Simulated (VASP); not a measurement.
Input:

```
CELL_PARAMETERS angstrom
      3.82500     0.00000     0.00000
      0.00000     3.82500     0.00000
      0.00000     0.00000     3.82500
ATOMIC_POSITIONS crystal
  Cu 0.00000 0.50000 0.50000
  Cu 0.50000 0.00000 0.50000
  Cu 0.50000 0.50000 0.00000
  Au 0.00000 0.00000 0.00000
```

All values below come from PBE GGA, VASP's PBE PAW potentials (set 64) (plane waves; VASP). Settings: 400 eV cut-off, 7×7×7 Γ-centred mesh, first-order Methfessel-Paxton smearing of 0.10 eV, potentials Cu Au.

**Question.** Give the stress tensor in GPa (positive for a compressed cell).

**Answer.** 
```
-4.78   0.00   0.00
 0.00  -4.78   0.00
 0.00   0.00  -4.78
```
The pressure is its mean diagonal, -4.78 GPa.

The compound is Cu3Au in the L1_2 structure. The cell was not relaxed at this level.
